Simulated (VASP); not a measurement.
Computed with PBE GGA, VASP's PBE PAW potentials (set 64) (plane waves; VASP).

VASP ran on this input.

POSCAR:
```
AlTi36 less a layer
1.0
  8.7656683410   0.0000000000   0.0000000000
  4.3828341705   7.5912916359   0.0000000000
  0.0000000000   0.0000000000  20.8060005461
Ti Al
27 1
Cart
  0.0000000000   0.0000000000   9.2449174767
  2.9218865251   0.0000000000   9.2449174767
  5.8437818159   0.0000000000   9.2449174767
  1.4609432626   2.5304280149   9.2449174767
  4.3828297877   2.5304280149   9.2449174767
  7.3047250784   2.5304280149   9.2449174767
  2.9218909079   5.0608636210   9.2449174767
  5.8437774331   5.0608636210   9.2449174767
  8.7656727238   5.0608636210   9.2449174767
 -0.0000000000   1.6869520099  11.5610830694
  2.9218865251   1.6869520099  11.5610830694
  5.8437818159   1.6869520099  11.5610830694
  1.4609476454   4.2173876161  11.5610830694
  4.3828341705   4.2173876161  11.5610830694
  7.3047294613   4.2173876161  11.5610830694
  2.9218909079   6.7478156309  11.5610830694
  5.8437774331   6.7478156309  11.5610830694
  8.7656727238   6.7478156309  11.5610830694
  0.0000000000   0.0000000000  13.8772694682
  2.9218865251   0.0000000000  13.8772694682
  5.8437818159   0.0000000000  13.8772694682
  1.4609432626   2.5304280149  13.8772694682
  4.3828297877   2.5304280149  13.8772694682
  7.3047250784   2.5304280149  13.8772694682
  2.9218909079   5.0608636210  13.8772694682
  5.8437774331   5.0608636210  13.8772694682
  8.7656727238   5.0608636210  13.8772694682
  5.8437730502   3.3739040198  15.6017332115
```

### KPOINTS
```
Automatic mesh
0
Monkhorst-Pack
2 2 1
0 0 0
```

INCAR:
```
ALGO = Fast
EDIFF = 1E-5
EDIFFG = -0.03
ENCUT = 400
GGA = PE
IBRION = 2
ISIF = 2
ISMEAR = 1
ISYM = 0
LASPH = T
LCHARG = F
LMAXMIX = 4
LREAL = Auto
LWAVE = F
NELM = 100
NELMIN = 4
NSW = 60
PREC = Normal
SIGMA = 0.1
SYSTEM = AlTi36 less a layer
```

POTCAR, in this order: Ti Al (PBE.64 set). Program: vasp_std.

The run wrote:

**OSZICAR**
```
...
       N       E                     dE             d eps       ncg     rms          rms(c)
DAV:   1    -0.197022726390E+03   -0.26601E-03   -0.62799E-02   960   0.756E-01    0.847E-02
RMM:   2    -0.197024614876E+03   -0.18885E-02   -0.95997E-03  1025   0.293E-01    0.294E-01
RMM:   3    -0.197022783147E+03    0.18317E-02   -0.25145E-03   921   0.184E-01    0.113E-01
RMM:   4    -0.197022606788E+03    0.17636E-03   -0.17504E-03  1019   0.107E-01    0.410E-02
RMM:   5    -0.197022654022E+03   -0.47233E-04   -0.79141E-04  1095   0.727E-02    0.507E-02
RMM:   6    -0.197022602524E+03    0.51498E-04   -0.30212E-04   954   0.585E-02    0.264E-02
RMM:   7    -0.197022601652E+03    0.87164E-06   -0.19084E-04  1041   0.353E-02    0.208E-02
RMM:   8    -0.197022593410E+03    0.82423E-05   -0.36658E-05   642   0.212E-02
  17 F= -.19702259E+03 E0= -.19702055E+03  d E =-.102013E-01
       N       E                     dE             d eps       ncg     rms          rms(c)
DAV:   1    -0.197025703190E+03   -0.31015E-02   -0.51884E-01   840   0.218E+00    0.191E-01
RMM:   2    -0.197028002600E+03   -0.22994E-02   -0.27422E-02  1021   0.489E-01    0.350E-01
RMM:   3    -0.197025925835E+03    0.20768E-02   -0.76167E-03   936   0.317E-01    0.196E-01
RMM:   4    -0.197025736583E+03    0.18925E-03   -0.63002E-03  1106   0.174E-01    0.137E-01
RMM:   5    -0.197025672036E+03    0.64547E-04   -0.39656E-03  1045   0.187E-01    0.117E-01
RMM:   6    -0.197025320732E+03    0.35130E-03   -0.13161E-03   896   0.148E-01    0.575E-02
RMM:   7    -0.197025333025E+03   -0.12293E-04   -0.10950E-03  1071   0.798E-02    0.376E-02
RMM:   8    -0.197025333290E+03   -0.26509E-06   -0.36061E-04  1073   0.511E-02    0.288E-02
RMM:   9    -0.197025320419E+03    0.12871E-04   -0.10288E-04   883   0.326E-02    0.188E-02
RMM:  10    -0.197025316745E+03    0.36745E-05   -0.43793E-05   695   0.188E-02
  18 F= -.19702532E+03 E0= -.19702321E+03  d E =-.272333E-02
       N       E                     dE             d eps       ncg     rms          rms(c)
DAV:   1    -0.197026234077E+03   -0.91366E-03   -0.25273E-01   840   0.152E+00    0.131E-01
RMM:   2    -0.197027173414E+03   -0.93934E-03   -0.11951E-02  1013   0.330E-01    0.227E-01
RMM:   3    -0.197026359086E+03    0.81433E-03   -0.35100E-03   944   0.212E-01    0.131E-01
RMM:   4    -0.197026286340E+03    0.72746E-04   -0.28079E-03  1107   0.118E-01    0.987E-02
RMM:   5    -0.197026229052E+03    0.57287E-04   -0.18007E-03  1044   0.126E-01    0.792E-02
RMM:   6    -0.197026065793E+03    0.16326E-03   -0.62018E-04   891   0.102E-01    0.363E-02
RMM:   7    -0.197026077216E+03   -0.11423E-04   -0.51545E-04  1065   0.551E-02    0.251E-02
RMM:   8    -0.197026078273E+03   -0.10568E-05   -0.15801E-04   986   0.350E-02    0.197E-02
RMM:   9    -0.197026071254E+03    0.70190E-05   -0.39179E-05   643   0.213E-02
  19 F= -.19702607E+03 E0= -.19702395E+03  d E =-.347784E-02
       N       E                     dE             d eps       ncg     rms          rms(c)
DAV:   1    -0.197028897630E+03   -0.28194E-02   -0.46506E-01   840   0.207E+00    0.200E-01
RMM:   2    -0.197033828615E+03   -0.49310E-02   -0.40900E-02  1028   0.591E-01    0.520E-01
RMM:   3    -0.197028669028E+03    0.51596E-02   -0.10303E-02   866   0.406E-01    0.211E-01
RMM:   4    -0.197028666765E+03    0.22633E-05   -0.87535E-03  1117   0.179E-01    0.120E-01
RMM:   5    -0.197028694344E+03   -0.27579E-04   -0.40897E-03  1067   0.174E-01    0.114E-01
RMM:   6    -0.197028419518E+03    0.27483E-03   -0.16591E-03   971   0.143E-01    0.708E-02
RMM:   7    -0.197028370110E+03    0.49408E-04   -0.86004E-04  1044   0.835E-02    0.470E-02
RMM:   8    -0.197028344836E+03    0.25274E-04   -0.27923E-04  1035   0.471E-02    0.179E-02
RMM:   9    -0.197028346664E+03   -0.18273E-05   -0.11282E-04   894   0.294E-02    0.158E-02
RMM:  10    -0.197028343171E+03    0.34927E-05   -0.36763E-05   618   0.204E-02
  20 F= -.19702834E+03 E0= -.19702622E+03  d E =-.227192E-02
       N       E                     dE             d eps       ncg     rms          rms(c)
DAV:   1    -0.197028948940E+03   -0.60228E-03   -0.11403E-01   912   0.103E+00    0.995E-02
RMM:   2    -0.197030109329E+03   -0.11604E-02   -0.99744E-03  1025   0.294E-01    0.252E-01
RMM:   3    -0.197028886423E+03    0.12229E-02   -0.25375E-03   864   0.202E-01    0.102E-01
RMM:   4    -0.197028901939E+03   -0.15516E-04   -0.21098E-03  1109   0.877E-02    0.613E-02
RMM:   5    -0.197028907086E+03   -0.51475E-05   -0.10386E-03  1067   0.879E-02    0.576E-02
RMM:   6    -0.197028840339E+03    0.66748E-04   -0.41616E-04   959   0.712E-02    0.362E-02
RMM:   7    -0.197028824032E+03    0.16307E-04   -0.20302E-04   993   0.424E-02    0.224E-02
RMM:   8    -0.197028819040E+03    0.49917E-05   -0.68868E-05   773   0.232E-02
  21 F= -.19702882E+03 E0= -.19702670E+03  d E =-.274779E-02
       N       E                     dE             d eps       ncg     rms          rms(c)
DAV:   1    -0.197029094345E+03   -0.27031E-03   -0.45535E-01   840   0.205E+00    0.198E-01
RMM:   2    -0.197033703843E+03   -0.46095E-02   -0.39930E-02  1029   0.583E-01    0.505E-01
RMM:   3    -0.197028785823E+03    0.49180E-02   -0.10112E-02   866   0.402E-01    0.199E-01
RMM:   4    -0.197028912328E+03   -0.12651E-03   -0.85009E-03  1125   0.174E-01    0.123E-01
RMM:   5    -0.197028937255E+03   -0.24927E-04   -0.41371E-03  1070   0.172E-01    0.116E-01
RMM:   6    -0.197028661278E+03    0.27598E-03   -0.16580E-03   971   0.141E-01    0.760E-02
RMM:   7    -0.197028596424E+03    0.64854E-04   -0.85093E-04  1034   0.849E-02    0.488E-02
RMM:   8    -0.197028568936E+03    0.27488E-04   -0.29816E-04  1054   0.470E-02    0.173E-02
RMM:   9    -0.197028571684E+03   -0.27485E-05   -0.11580E-04   892   0.298E-02    0.154E-02
RMM:  10    -0.197028568372E+03    0.33126E-05   -0.35583E-05   623   0.204E-02
  22 F= -.19702857E+03 E0= -.19702643E+03  d E =-.249712E-02
       N       E                     dE             d eps       ncg     rms          rms(c)
DAV:   1    -0.197029215445E+03   -0.64376E-03   -0.22721E-01   840   0.145E+00    0.140E-01
RMM:   2    -0.197031483662E+03   -0.22682E-02   -0.19449E-02  1023   0.411E-01    0.355E-01
RMM:   3    -0.197029042517E+03    0.24411E-02   -0.49975E-03   869   0.285E-01    0.141E-01
RMM:   4    -0.197029086508E+03   -0.43991E-04   -0.41549E-03  1116   0.122E-01    0.866E-02
RMM:   5    -0.197029096946E+03   -0.10438E-04   -0.20284E-03  1069   0.122E-01    0.812E-02
RMM:   6    -0.197028956498E+03    0.14045E-03   -0.77494E-04   953   0.986E-02    0.514E-02
RMM:   7    -0.197028924823E+03    0.31674E-04   -0.39774E-04  1015   0.592E-02    0.324E-02
RMM:   8    -0.197028913570E+03    0.11253E-04   -0.14220E-04   942   0.319E-02    0.121E-02
RMM:   9    -0.197028913969E+03   -0.39957E-06   -0.49343E-05   707   0.213E-02
  23 F= -.19702891E+03 E0= -.19702680E+03  d E =-.284272E-02
       N       E                     dE             d eps       ncg     rms          rms(c)
DAV:   1    -0.197031283106E+03   -0.23695E-02   -0.47163E-01   840   0.209E+00    0.209E-01
RMM:   2    -0.197041197638E+03   -0.99145E-02   -0.55321E-02  1043   0.650E-01    0.678E-01
RMM:   3    -0.197031526498E+03    0.96711E-02   -0.13705E-02   897   0.434E-01    0.287E-01
RMM:   4    -0.197030756119E+03    0.77038E-03   -0.11537E-02  1059   0.242E-01    0.973E-02
RMM:   5    -0.197031099216E+03   -0.34310E-03   -0.51594E-03  1113   0.177E-01    0.142E-01
RMM:   6    -0.197030662263E+03    0.43695E-03   -0.19203E-03   950   0.151E-01    0.749E-02
RMM:   7    -0.197030665495E+03   -0.32320E-05   -0.13336E-03  1140   0.861E-02    0.576E-02
RMM:   8    -0.197030613858E+03    0.51637E-04   -0.29595E-04   989   0.536E-02    0.286E-02
RMM:   9    -0.197030611179E+03    0.26794E-05   -0.15002E-04   944   0.306E-02    0.163E-02
RMM:  10    -0.197030608320E+03    0.28585E-05   -0.43440E-05   660   0.215E-02
  24 F= -.19703061E+03 E0= -.19702859E+03  d E =-.169435E-02
```

OUTCAR:
```
------------------------ aborting loop because EDIFF is reached ----------------------------------------
  FORCE on cell =-STRESS in cart. coord.  units (eV):
  Direction    XX          YY          ZZ          XY          YZ          ZX
  --------------------------------------------------------------------------------------
  Total       -9.5075499     -9.5055536     -0.0786605      0.0015895      0.0012152      0.0004251
  in kB      -11.0024621    -11.0001519     -0.0910287      0.0018394      0.0014063      0.0004919
  external PRESSURE =      -7.3645476 kB  Pullay stress =       0.0000000 kB
  volume of cell :     1384.49
      direct lattice vectors                 reciprocal lattice vectors
     8.765668341  0.000000000  0.000000000     0.114081432 -0.065864944  0.000000000
     4.382834170  7.591291636  0.000000000     0.000000000  0.131729888  0.000000000
     0.000000000  0.000000000 20.806000546     0.000000000  0.000000000  0.048063057
 POSITION                                       TOTAL-FORCE (eV/Angst)
 -----------------------------------------------------------------------------------
     13.07076      7.54658      9.40275        -0.005327     -0.002989     -0.011593
      7.38244      7.54661      9.40267         0.005506     -0.003133     -0.011364
     10.22654      7.51127      9.34695        -0.000153     -0.015031      0.015859
     10.22660      2.62019      9.40279        -0.000121      0.006059     -0.011495
      4.37738      2.52718      9.29341        -0.007160     -0.003850     -0.013672
      7.31025      2.52697      9.29346         0.006723     -0.003122     -0.014162
     11.61818      5.10089      9.34704        -0.012412      0.007392      0.016367
      5.84383      5.06726      9.29351        -0.000247      0.008021     -0.013822
      8.83516      5.10082      9.34712         0.012196      0.007520      0.015819
      8.79789      1.66846     11.51832        -0.015066      0.009032      0.001210
      2.88960      1.66848     11.51815         0.015660      0.008641      0.001155
      5.84380      1.64833     11.41632        -0.000730      0.003083      0.022177
     10.22658      4.22197     11.68142         0.000205     -0.004982      0.004554
      4.34942      4.23664     11.41644         0.002587     -0.001528      0.021016
      7.33812      4.23657     11.41633        -0.002808     -0.001788      0.021019
     11.68373      6.74563     11.68127         0.004551      0.001731      0.004695
      5.84376      6.78498     11.51807        -0.000040     -0.017381      0.000925
      8.76948      6.74546     11.68129        -0.004340      0.003283      0.004906
      0.03796      0.02196     13.84310         0.013706      0.007465     -0.012991
      2.88390      0.02192     13.84301        -0.013474      0.007852     -0.012742
      5.84388      0.14414     13.86595        -0.000579      0.012666      0.004360
      1.46101      2.48660     13.84326        -0.000121     -0.015321     -0.013086
      4.40996      2.54615     13.63495         0.009476      0.004977     -0.010191
      7.27747      2.54612     13.63488        -0.008378      0.004570     -0.009253
      3.04686      4.98872     13.86620         0.011026     -0.005941      0.004009
      5.84382      5.02956     13.63481        -0.000211     -0.012082     -0.008682
      8.64064      4.98860     13.86611        -0.010407     -0.005458      0.004680
      5.84381      3.37395     15.74157        -0.000065      0.000316      0.000304
 -----------------------------------------------------------------------------------
    total drift:                                0.001726     -0.000737      0.066697
  FREE ENERGIE OF THE ION-ELECTRON SYSTEM (eV)
  ---------------------------------------------------
  free  energy   TOTEN  =      -197.0306083201 eV

  energy  without entropy=     -197.0245625946  energy(sigma->0) =     -197.02859308

 reached required accuracy - stopping structural energy minimisation
```
(Selected blocks of OUTCAR.)

### CONTCAR
```
AlTi36 less a layer
   1.00000000000000
     8.7656683409999996    0.0000000000000000    0.0000000000000000
     4.3828341704999998    7.5912916359000002    0.0000000000000000
     0.0000000000000000    0.0000000000000000   20.8060005461000017
  Ti              Al
    27     1
Direct
     0.9940760560421300    0.9941102969200445    0.4519250403068082
     0.3451428064070770    0.9941137639491591    0.4519212944398801
     0.6719282131453300    0.9894592501521027    0.4492429750099003
     0.9940865391007389    0.3451567038414836    0.4519267155320517
     0.3329256906458168    0.3329052073584257    0.4466699366847646
     0.6675257372223610    0.3328771873761360    0.4466719173793829
     0.9894494167329890    0.6719392022758927    0.4492475238064959
     0.3329178203784495    0.6675091888509217    0.4466745536608470
     0.6719619159810125    0.6719310093050901    0.4492512592515832
     0.8937821887593679    0.2197865530626099    0.5536055148388482
     0.2197549245652207    0.2197889445867043    0.5535972798623527
     0.5581015337619385    0.2171346680372042    0.5487030871522275
     0.8885833829856103    0.5561600708838651    0.5614447265295334
     0.2171423849696869    0.5580916485902258    0.5487092377950622
     0.5581009229101589    0.5580835155174526    0.5487036890293547
     0.8885959341324224    0.8886007938749878    0.5614376491843999
     0.2197723145859889    0.8937841468298529    0.5535934254431124
     0.5561456794876722    0.8885789650764307    0.5614385647065434
     0.0028843410536693    0.0028923933965641    0.6653417288590509
     0.3275553979488110    0.0028871399966439    0.6653375665991466
     0.6571841039317137    0.0189878644713583    0.6664400424821525
     0.0028945594812793    0.3275591755107000    0.6653494955188061
     0.3353923970236924    0.3354037534673072    0.6553374418018106
     0.6625236589825160    0.3354002436576595    0.6553339375332613
     0.0190083233748205    0.6571632728016289    0.6664518378267192
     0.3353999779248425    0.6625430455559803    0.6553307476403567
     0.6571627987855062    0.6571474125789534    0.6664477996248668
     0.4444459796791864    0.4444495820746233    0.7565880115006784
```

The cell holds a wide vacuum, so values per volume refer to the whole cell.

The cell is a thin slab with vacuum, built from Ti (hcp): Al adatom in an fcc hollow site of the close-packed face.
